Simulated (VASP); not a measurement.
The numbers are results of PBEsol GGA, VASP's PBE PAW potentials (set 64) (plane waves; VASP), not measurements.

The input files of a VASP run:

POSCAR:
```
C
1
    2.5654673305     0.0000000000     0.0000000000
    0.0000000000     2.5654673305     0.0000000000
    0.0000000000     0.0000000000     3.5355397700
C
4
Direct
  0.0000000000   0.0000000000   0.0000000000
  0.5000000000   0.0000000000   0.2500000000
  0.5000000000   0.5000000000   0.5000000000
  0.0000000000   0.5000000000   0.7500000000
```

### KPOINTS
```
Automatic mesh
0
Gamma
9 9 6
0 0 0
```

INCAR:
```
SYSTEM  =  C
PREC  =  Accurate; ENCUT  =  520; LREAL  =  F
LASPH  =  T
EDIFF  =  1E-6; NELM  =  100; ALGO  =  Normal
ISMEAR  =  0; SIGMA  =  0.05
GGA  =  PS
ISIF  =  2
LWAVE  =  T; LCHARG  =  F; LORBIT  =  11
```

### KPOINTS_OPT
```
k-points along high-symmetry lines
15
Line-mode
Reciprocal
  0.000000   0.000000   0.000000 ! GAMMA
  0.500000   0.500000   0.000000 ! S

  0.000000   0.000000   0.000000 ! GAMMA
  0.000000   0.000000   0.500000 ! Z

  0.000000   0.000000   0.000000 ! GAMMA
  0.500000   0.000000   0.000000 ! X

  0.000000   0.000000   0.000000 ! GAMMA
  0.000000   0.500000   0.000000 ! Y

  0.000000   0.000000   0.000000 ! GAMMA
  0.500000   0.000000   0.500000 ! U

  0.000000   0.000000   0.000000 ! GAMMA
  0.000000   0.500000   0.500000 ! T

  0.500000   0.500000   0.000000 ! S
  0.500000   0.500000   0.500000 ! R

  0.000000   0.000000   0.500000 ! Z
  0.500000   0.500000   0.500000 ! R
```

POTCAR, in this order: C (PBE.64 set). Program: vasp_std.

Output of the run:

File OSZICAR:
```
       N       E                     dE             d eps       ncg     rms          rms(c)
DAV:   1     0.296150345920E+02    0.29615E+02   -0.88233E+03  1440   0.131E+03
DAV:   2    -0.374410170405E+02   -0.67056E+02   -0.61523E+02  2080   0.212E+02
DAV:   3    -0.396429862920E+02   -0.22020E+01   -0.21881E+01  1860   0.371E+01
DAV:   4    -0.396624392932E+02   -0.19453E-01   -0.19429E-01  1816   0.385E+00
DAV:   5    -0.396628035460E+02   -0.36425E-03   -0.36407E-03  1796   0.474E-01    0.764E+00
DAV:   6    -0.387540298374E+02    0.90877E+00   -0.59928E-01  1644   0.608E+00    0.452E+00
DAV:   7    -0.384359723073E+02    0.31806E+00   -0.69008E-01  1660   0.666E+00    0.909E-01
DAV:   8    -0.384366394480E+02   -0.66714E-03   -0.12786E-02  1792   0.954E-01    0.362E-02
DAV:   9    -0.384366795628E+02   -0.40115E-04   -0.11606E-04  1732   0.104E-01    0.230E-02
DAV:  10    -0.384366965652E+02   -0.17002E-04   -0.12790E-05  1804   0.368E-02    0.308E-03
DAV:  11    -0.384366962315E+02    0.33372E-06   -0.49245E-07  1260   0.582E-03
   1 F= -.38436696E+02 E0= -.38436696E+02  d E =-.195024E-14
       N       E                     dE             ncg
       N       E                     dE             ncg
```

File OUTCAR:
```
------------------------ aborting loop because EDIFF is reached ----------------------------------------
  FORCE on cell =-STRESS in cart. coord.  units (eV):
  Direction    XX          YY          ZZ          XY          YZ          ZX
  --------------------------------------------------------------------------------------
  Total       -3.1663466     -3.1663466      0.0999558      0.0000000      0.0000000      0.0000000
  in kB     -218.0119673   -218.0119673      6.8822414      0.0000000      0.0000000      0.0000000
  external PRESSURE =    -143.0472310 kB  Pullay stress =       0.0000000 kB
  volume of cell :       23.27
      direct lattice vectors                 reciprocal lattice vectors
     2.565467331  0.000000000  0.000000000     0.389792529  0.000000000  0.000000000
     0.000000000  2.565467331  0.000000000     0.000000000  0.389792529  0.000000000
     0.000000000  0.000000000  3.535539770     0.000000000  0.000000000  0.282842243
 POSITION                                       TOTAL-FORCE (eV/Angst)
 -----------------------------------------------------------------------------------
      0.00000      0.00000      0.00000        -0.000000      0.000000      0.000000
      1.28273      0.00000      0.88388         0.000000     -0.000000     -0.000000
      1.28273      1.28273      1.76777        -0.000000      0.000000      0.000000
      0.00000      1.28273      2.65165        -0.000000     -0.000000     -0.000000
 -----------------------------------------------------------------------------------
    total drift:                                0.000000      0.000000      0.000000
  FREE ENERGIE OF THE ION-ELECTRON SYSTEM (eV)
  ---------------------------------------------------
  free  energy   TOTEN  =       -38.4366962315 eV

  energy  without entropy=      -38.4366962315  energy(sigma->0) =      -38.43669623

 total charge

# of ion       s       p       d       tot
------------------------------------------
    1        0.820   1.716   0.000   2.535
    2        0.820   1.716   0.000   2.535
    3        0.820   1.716   0.000   2.535
    4        0.820   1.716   0.000   2.535
--------------------------------------------------
tot          3.279   6.862   0.000  10.141
```
(Selected blocks of OUTCAR.)

The compound is C in the diamond structure. This cell is a film held at an in-plane strain of +2 % and +2 %.
